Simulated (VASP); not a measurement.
These are PBEsol GGA, VASP's PBE PAW potentials (set 64) (plane waves; VASP 6.6.1) values and carry that method's errors.

A VASP calculation is set up with these files.

KPOINTS:
```
Automatic mesh
0
Gamma
9 9 5
0 0 0
```

File POSCAR:
```
GaN
1
    1.5912219442    -2.7560772157     0.0000000000
    1.5912219442     2.7560772157     0.0000000000
    0.0000000000     0.0000000000     5.1801024119
Ga N
2 2
Direct
  0.6666670000   0.3333330000   0.4908033907
  0.3333330000   0.6666670000  -0.0091966093
  0.6666670000   0.3333330000   0.8861966093
  0.3333330000   0.6666670000   0.3861966093
```

### INCAR
```
SYSTEM = GaN
PREC = Accurate
ENCUT = 520
EDIFF = 1E-7
NELM = 100
ALGO = Normal
LREAL = .FALSE.
LASPH = .TRUE.
ISMEAR = 0
SIGMA = 0.01
GGA = PS
LMAXMIX = 4
LWAVE = .FALSE.
LCHARG = .FALSE.
LCALCPOL = .TRUE.
DIPOL = 0.123 0.137 0.151
ISIF = 2
```

POTCAR, in this order: Ga_d N (PBE.64 set). Program: vasp_std.

The run wrote:

**OUTCAR**
```
 ion  position               nearest neighbor table
   1  0.667  0.333  0.491-   4 1.92   4 1.92   4 1.92   3 2.05
   2  0.333  0.667  0.991-   3 1.92   3 1.92   3 1.92   4 2.05
   3  0.667  0.333  0.886-   2 1.92   2 1.92   2 1.92   1 2.05
   4  0.333  0.667  0.386-   1 1.92   1 1.92   1 1.92   2 2.05
  LATTYP: Found a hexagonal cell.
 ALAT       =     3.1824438557
 C/A-ratio  =     1.6277121127
 Subroutine PRICEL returns:
 Original cell was already a primitive cell.
 Subroutine GETGRP returns: Found 12 space group operations
The static configuration has the point symmetry C_3v.
 The point group associated with its full space group is C_6v.
The dynamic configuration has the point symmetry C_3v.
 Subroutine INISYM returns: Found 12 space group operations
 Subroutine IBZKPT returns following result:
 Found     36 irreducible k-points:

 Following reciprocal coordinates:
            Coordinates               Weight
  0.000000  0.000000  0.000000      1.000000
  0.111111  0.000000  0.000000      6.000000
  0.222222 -0.000000  0.000000      6.000000
  0.333333 -0.000000  0.000000      6.000000
  0.444444 -0.000000  0.000000      6.000000
...
```

File OSZICAR:
```
       N       E                     dE             d eps       ncg     rms          rms(c)
DAV:   1     0.276911284488E+03    0.27691E+03   -0.18577E+04  1672   0.307E+03
DAV:   2     0.491149269642E+01   -0.27200E+03   -0.26323E+03  1802   0.528E+02
DAV:   3    -0.284998009513E+02   -0.33411E+02   -0.33146E+02  1794   0.154E+02
DAV:   4    -0.298513132678E+02   -0.13515E+01   -0.13483E+01  2246   0.328E+01
DAV:   5    -0.298688241294E+02   -0.17511E-01   -0.17502E-01  1804   0.349E+00    0.103E+01
DAV:   6    -0.261501658683E+02    0.37187E+01   -0.13739E+01  2890   0.582E+01    0.311E+00
DAV:   7    -0.262253844938E+02   -0.75219E-01   -0.15961E+00  1728   0.102E+01    0.264E+00
DAV:   8    -0.262009350521E+02    0.24449E-01   -0.29552E-01  2734   0.806E+00    0.889E-01
DAV:   9    -0.261775772264E+02    0.23358E-01   -0.11575E-01  2836   0.573E+00    0.291E-01
DAV:  10    -0.261783244020E+02   -0.74718E-03   -0.54912E-03  1768   0.773E-01    0.141E-01
DAV:  11    -0.261783019030E+02    0.22499E-04   -0.61996E-04  2390   0.482E-01    0.258E-02
DAV:  12    -0.261782997126E+02    0.21903E-05   -0.14270E-04  2172   0.927E-02    0.889E-03
DAV:  13    -0.261783004086E+02   -0.69602E-06   -0.18811E-05  2190   0.886E-02    0.573E-03
DAV:  14    -0.261783004033E+02    0.53387E-08   -0.15937E-06  2158   0.280E-02    0.460E-03
DAV:  15    -0.261783002342E+02    0.16912E-06   -0.53043E-07  2118   0.764E-03    0.840E-04
DAV:  16    -0.261783002152E+02    0.18993E-07   -0.47937E-08  1092   0.229E-03
   1 F= -.26178300E+02 E0= -.26178300E+02  d E =-.110553E-23
```

File OUTCAR:
```
------------------------ aborting loop because EDIFF is reached ----------------------------------------
  FORCE on cell =-STRESS in cart. coord.  units (eV):
  Direction    XX          YY          ZZ          XY          YZ          ZX
  --------------------------------------------------------------------------------------
  Total        0.9796796      0.9796796     -1.2240176      0.0000000      0.0000000      0.0000000
  in kB       34.5465082     34.5465072    -43.1626173      0.0000000      0.0000000      0.0000000
  external PRESSURE =       8.6434661 kB  Pullay stress =       0.0000000 kB
  volume of cell :       45.43
      direct lattice vectors                 reciprocal lattice vectors
     1.591221944 -2.756077216  0.000000000     0.314223922 -0.181417268  0.000000000
     1.591221944  2.756077216  0.000000000     0.314223922  0.181417268  0.000000000
     0.000000000  0.000000000  5.180102412     0.000000000  0.000000000  0.193046376
 POSITION                                       TOTAL-FORCE (eV/Angst)
 -----------------------------------------------------------------------------------
      1.59122     -0.91869      2.54241        -0.000000     -0.000000      0.849772
      1.59122      0.91869      5.13246         0.000000      0.000000      0.849772
      1.59122     -0.91869      4.59059        -0.000000     -0.000000     -0.849772
      1.59122      0.91869      2.00054        -0.000000      0.000000     -0.849772
 -----------------------------------------------------------------------------------
    total drift:                               -0.000001      0.001099      0.001288
  FREE ENERGIE OF THE ION-ELECTRON SYSTEM (eV)
  ---------------------------------------------------
  free  energy   TOTEN  =       -26.1783002152 eV

  energy  without entropy=      -26.1783002152  energy(sigma->0) =      -26.17830022

            Ionic dipole moment: p[ion]=(   -14.89384    -1.38906    11.32813 ) |e| Angst

 Total electronic dipole moment: p[elc]=(    -0.00000     0.00001    -5.14853 ) |e| Angst
```
(Selected blocks of OUTCAR.)

The compound is GaN in the wurtzite structure. It was relaxed first.
